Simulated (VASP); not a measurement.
# LiAl2 (I4/mmm) in VASP: notebook

The runs below take LiAl2 through single point, relaxation of cell and atoms, with PBE.

All numbers are computed with VASP 6.6.1; they aren't measurements. Logs are shortened: lines on timing, memory, paths and dates and some standing lists are left out, and cuts for length are marked.

### 1 The cell of the first run

Symmetry: I4/mmm, No. 139, tetragonal system. The conventional cell has a = 3.415 Å, b = 3.415 Å, c = 8.521 Å, α = 90.00°, β = 90.00°, γ = 90.00°. Within 3.7 Å of Li (site symmetry 4/mmm) lie 10 Al at 2.81 to 2.83 Å and 4 Li at 3.42 Å. Within 3.7 Å of Al (site symmetry 4mm) lie 9 Al at 2.79 to 3.42 Å and 5 Li at 2.81 to 2.83 Å.

### 2 Single point, PBE

File INCAR:

```
ALGO = Normal
EDIFF = 1E-6
ENCUT = 520
GGA = PE
ISIF = 2
ISMEAR = 0
LASPH = T
LCHARG = F
LREAL = F
LWAVE = F
NBANDS = 12
NELM = 80
PREC = Accurate
SIGMA = 0.1
```

File KPOINTS:

```
k-points
0
Gamma
  10 10 10
```

File POSCAR:

```
LiAl2
1.0
    3.4154622214      0.0000000000      0.0000017190
    0.0000000000      3.4154622214      0.0000017190
    1.7077289664      1.7077289664      4.2605270008
Li Al
1 2
Direct
    0.0000000000      0.0000000000      0.0000000000
    0.6682900863      0.6682900863      0.6634198274
    0.3317099137      0.3317099137      0.3365801726
```

Potentials or basis: VASP PAW PBE potentials, release 64 (Li_sv, Al).

Started as:

```sh
$ cat potpaw_PBE.64/Li_sv/POTCAR potpaw_PBE.64/Al/POTCAR > POTCAR
$ mpirun -np 1 vasp_std > vasp.out
```

OUTCAR:

```text
EDIFF = 1E-6
   ENCUT = 520
   GGA = PE
   ISIF = 2
   ISMEAR = 0
   LASPH = T
   LREAL = F
   NELM = 80
   PREC = Accurate

 ion  position               nearest neighbor table
   1  0.000  0.000  0.000-   2 2.81   3 2.81   2 2.81   3 2.81   3 2.81   2 2.81   3 2.81   2 2.81
                             3 2.83   2 2.83
   2  0.668  0.668  0.663-   3 2.79   3 2.79   3 2.79   3 2.79   1 2.81   1 2.81   1 2.81   1 2.81
                             1 2.83   3 2.87
   3  0.332  0.332  0.337-   2 2.79   2 2.79   2 2.79   2 2.79   1 2.81   1 2.81   1 2.81   1 2.81
                             1 2.83   2 2.87

  LATTYP: Found a body centered tetragonal cell.
 ALAT       =     3.4154622214
 C/A-ratio  =     2.4948455030

  Lattice vectors:

 A1 = (   1.7077332550,  -1.7077289664,  -4.2605252818)
 A2 = (  -1.7077289664,   1.7077332550,  -4.2605252818)
 A3 = (   1.7077289664,   1.7077289664,   4.2605270008)

Analysis of symmetry for initial positions (statically):
=====================================================================
 Subroutine PRICEL returns:
 Original cell was already a primitive cell.

 Routine SETGRP: Setting up the symmetry group for a
 body centered tetragonal supercell.

 Subroutine GETGRP returns: Found 16 space group operations
 (whereof 16 operations were pure point group operations)
 out of a pool of 16 trial point group operations.

The static configuration has the point symmetry D_4h.

Analysis of symmetry for dynamics (positions and initial velocities):
=====================================================================
 Subroutine PRICEL returns:
 Original cell was already a primitive cell.

 Routine SETGRP: Setting up the symmetry group for a
 body centered tetragonal supercell.

 Subroutine GETGRP returns: Found 16 space group operations
 (whereof 16 operations were pure point group operations)
 out of a pool of 16 trial point group operations.

The dynamic configuration has the point symmetry D_4h.

 Subroutine INISYM returns: Found 16 space group operations
 (whereof 16 operations are pure point group operations),
 and found     1 'primitive' translations

----------------------------------------------------------------------------------------

                                     Primitive cell

  volume of cell :      49.7007

  direct lattice vectors                    reciprocal lattice vectors
[... 93 lines left out ...]
   IBRION =     -1    ionic relax: 0-MD 1-quasi-New 2-CG
   NFREE  =      0    steps in history (QN), initial steepest desc. (CG)
   ISIF   =      2    stress and relaxation
   ISYM   =      2    0-nonsym 1-usesym 2-fastsym
   POTIM  = 0.5000    time-step for ionic-motion
   TEBEG  =    0.0;   TEEND  =   0.0 temperature during run
   PSTRESS=    0.0 pullay stress
   NELECT =       9.0000    total number of electrons
   NUPDOWN=      -1.0000    fix difference up-down
   EMIN   =  10.00;   EMAX   =-10.00  energy-range for DOS
   EFERMI =   0.00;   METHOD = LEGACY
   ISMEAR =     0;   SIGMA  =   0.10  broadening in eV -4-tet -1-fermi 0-gaus
   EFERMI_NEDOS =   21; number of points for ismear=-14 and -15
   IALGO  =     38    algorithm
   IMIX   =      4    mixing-type and parameters
     AMIX     =   0.40;   BMIX     =  1.00
     AMIX_MAG =   1.60;   BMIX_MAG =  1.00
  volume/ion in A,a.u.               =      16.57       111.80
  Fermi-wavevector in a.u.,A,eV,Ry     =   0.926193  1.750252 11.671540  0.857834
  Thomas-Fermi vector in A             =   2.052129
   LORBIT       =      0    0 simple, 1 ext, 2 COOP (PROOUT), +10 PAW based schemes
   GGA     = PE    functional components
   LHFCALC =     F    Hartree Fock is set to
   AEXX    =    0.0000 exact exchange contribution
   IVDW    =     0    specifies the selected vdW correction
   LEPSILON=     F    determine dielectric tensor
   LRPA    =     F    only Hartree local field effects (RPA)
 non-spin polarized calculation
 Gauss-broadening in eV      SIGMA  =   0.10
  energy-cutoff  :      520.00
  volume of cell :       49.70
 maximum number of plane-waves:      1364
 NGX is ok and might be reduce to    28
   NGX = 13   NGY = 13   NGZ = 19

 number of electron       8.9999997 magnetization

 Free energy of the ion-electron system (eV)
  ---------------------------------------------------
  ext. energy  EPLUGINS =         0.00000000
  ---------------------------------------------------
  free energy    TOTEN  =        -9.46859722 eV

  energy without entropy =       -9.46311251  energy(sigma->0) =       -9.46585486

 E-fermi :   5.7308     XC(G=0):  -9.3946

 val. band max:        5.6872495978   @ k =   0.5000   0.5000   0.2000
 cond. band min:       5.7386618103   @ k =  -0.3000   0.2000   0.0000
 fundamental gap:      0.0514122125
 Fermi energy:         5.7307796892

 k-point     1 :       0.0000    0.0000    0.0000
  band No.  band energies     occupation
      1     -40.3688      2.00000
      2      -3.6906      2.00000
      3       4.0126      2.00000
      4       4.2331      2.00000
      5       8.5017      0.00000
      6       8.5017      0.00000
      7       9.9137      0.00000
      8       9.9137      0.00000
      9      10.2635      0.00000
     10      10.9597      0.00000
     11      12.4935      0.00000
     12      15.4228      0.00000
[... 331 lines left out ...]
 k-point    24 :       0.4000    0.3000    0.0000
  band No.  band energies     occupation
      1     -40.3657      2.00000
      2      -0.0320      2.00000
      3       1.6394      2.00000
      4       2.9680      2.00000
      5       4.5635      2.00000
      6       7.0331      0.00000
      7       7.7823      0.00000
      8       9.3136      0.00000
      9      10.8744      0.00000
     10      12.5394      0.00000
     11      13.7309      0.00000
     12      15.0944      0.00000

 [... further k-points ...]
[... 5 lines left out ...]
  --------------------------------------------------------------------------------------
  -------------------------------------------------------------------------------------
  Total       -0.0106048     -0.0106048     -0.0252385     -0.0000000      0.0000000      0.0000000
  in kB       -0.3418628     -0.3418628     -0.8136036     -0.0000000      0.0000002      0.0000002
  external PRESSURE =      -0.4991097 kB  Pullay stress =       0.0000000 kB

 VOLUME and BASIS-vectors are now :
 -----------------------------------------------------------------------------
  energy-cutoff  :      520.00
  volume of cell :       49.70
      direct lattice vectors                 reciprocal lattice vectors
     3.415462221  0.000000000  0.000001719     0.292786199  0.000000059 -0.117356274
     0.000000000  3.415462221  0.000001719     0.000000059  0.292786199 -0.117356274
     1.707728966  1.707728966  4.260527001    -0.000000118 -0.000000118  0.234712843

 POSITION                                       TOTAL-FORCE (eV/Angst)
 -----------------------------------------------------------------------------------
      0.00000      0.00000      0.00000        -0.000000      0.000000      0.000000
      3.41546      3.41546      2.82652         0.000000      0.000000     -0.001288
      1.70773      1.70773      1.43401        -0.000000     -0.000000      0.001288
 -----------------------------------------------------------------------------------
    total drift:                               -0.000000     -0.000000     -0.000000

  FREE ENERGIE OF THE ION-ELECTRON SYSTEM (eV)
  ---------------------------------------------------
  free  energy   TOTEN  =        -9.4685972166 eV

  energy  without entropy=       -9.4631125124  energy(sigma->0) =       -9.46585486
```

OSZICAR:

```text
N       E                     dE             d eps       ncg     rms          rms(c)
DAV:   1     0.650362741392E+01    0.65036E+01   -0.26910E+03  2448   0.599E+02
DAV:   2    -0.874891914227E+01   -0.15253E+02   -0.14684E+02  3120   0.981E+01
DAV:   3    -0.949417647988E+01   -0.74526E+00   -0.73286E+00  3476   0.153E+01
DAV:   4    -0.952758319398E+01   -0.33407E-01   -0.33386E-01  3260   0.323E+00
DAV:   5    -0.952831731806E+01   -0.73412E-03   -0.73410E-03  3472   0.470E-01    0.177E+00
DAV:   6    -0.949170513716E+01    0.36612E-01   -0.99818E-03  2952   0.435E-01    0.103E+00
DAV:   7    -0.946873384996E+01    0.22971E-01   -0.21426E-02  3020   0.613E-01    0.179E-01
DAV:   8    -0.946860002877E+01    0.13382E-03   -0.69135E-04  3056   0.168E-01    0.167E-02
DAV:   9    -0.946859813700E+01    0.18918E-05   -0.20024E-05  3244   0.278E-02    0.128E-02
DAV:  10    -0.946859721664E+01    0.92036E-06   -0.10898E-06  2316   0.687E-03
   1 F= -.94685972E+01 E0= -.94658549E+01  d E =-.548470E-02
```

stdout:

```text
POSCAR found type information on POSCAR LiAl
 POSCAR found :  2 types and       3 ions
 scaLAPACK will be used
 LDA part: xc-table for (Slater+PW92), standard interpolation
 POSCAR, INCAR and KPOINTS ok, starting setup
 FFT: planning ... GRIDC
 FFT: planning ... GRID_SOFT
 FFT: planning ... GRID
 WAVECAR not read
 entering main loop
```

Wall time 15 s (1 thread of Intel Xeon 6975P-C (Granite Rapids), shared host); peak memory 0.19 GiB.

What came out:

```
Free energy            : -9.4686 eV
Band gap on the k mesh : zero (an odd number of electrons rules out a gap without spin polarisation)
```

Caveat: the cutoff is under 1.25 times the usual one of these potentials, so pressure, stress and relaxed cells hold a basis-set (Pulay) error.

### 3 Relaxation of cell and atoms, PBE

File INCAR:

```
SYSTEM = LiAl2
PREC = Accurate ; ENCUT = 600
EDIFF = 1E-7 ; ISMEAR = 0
SIGMA = 0.1 ; LREAL = .False.
LASPH = .True. ; NELM = 60
ALGO = Normal ; ISIF = 3
LWAVE = .False. ; LCHARG = .False.
GGA = PE ; IBRION = 2
NSW = 100 ; EDIFFG = -0.005
```

File KPOINTS:

```
regular mesh
0
Gamma
  10 10 10
  0 0 0
```

POSCAR is that of step 2.

Potentials or basis: VASP PAW PBE potentials, release 64 (Li_sv, Al).

Started as:

```sh
$ cat potpaw_PBE.64/Li_sv/POTCAR potpaw_PBE.64/Al/POTCAR > POTCAR
$ mpirun -np 1 vasp_std > vasp.out
```

Wall time 20 s (1 thread of Intel Xeon 6975P-C (Granite Rapids), shared host); peak memory 0.2 GiB.

Results (log left out):

```
Free energy                           : -9.4687 eV
Relaxed volume                        : 16.55 Å³/atom
Relaxed cell                          : a = 3.415 Å, b = 3.415 Å, c = 4.895 Å, α = 69.59°, β = 69.59°, γ = 90.00°
Space group after relaxing (to 0.1 Å) : I4/mmm (No. 139)
Energy gained by relaxing             : 0.0 meV/atom
Ionic steps                           : 2
Pressure after relaxing               : 0.0 GPa
Band gap on the k mesh                : zero (an odd number of electrons rules out a gap without spin polarisation)
```

Final structure:
```cif
data_structure
_symmetry_space_group_name_H-M 'P 1'
_symmetry_Int_Tables_number 1
_cell_length_a 3.4146
_cell_length_b 3.4146
_cell_length_c 4.8953
_cell_angle_alpha 69.588
_cell_angle_beta 69.588
_cell_angle_gamma 90.000
_cell_volume 49.65
loop_
_atom_site_label
_atom_site_type_symbol
_atom_site_fract_x
_atom_site_fract_y
_atom_site_fract_z
_atom_site_occupancy
Li1 Li 0.00000 0.00000 0.00000 1
Al1 Al 0.66829 0.66829 0.66341 1
Al2 Al 0.33171 0.33171 0.33659 1
```

Levels at points of the mesh, in eV from the Fermi level:
```tsv
k point	band 1	band 2	band 3	band 4	band 5	band 6	band 7	band 8
(0.00, 0.00, 0.00)	-46.09	-9.43	-1.72	-1.50	2.77	2.77	4.18	4.18
(0.50, 0.00, 0.00)	-46.09	-6.50	-5.61	-2.61	-0.41	4.67	4.92	5.14
(0.50, 0.50, 0.00)	-46.09	-3.66	-3.62	-2.36	-2.19	-0.84	-0.07	4.27
(0.00, 0.00, 0.50)	-46.09	-8.45	-6.17	1.51	1.51	3.38	4.16	6.97
```

Caveat: the cutoff is under 1.25 times the usual one of these potentials, so pressure, stress and relaxed cells hold a basis-set (Pulay) error.
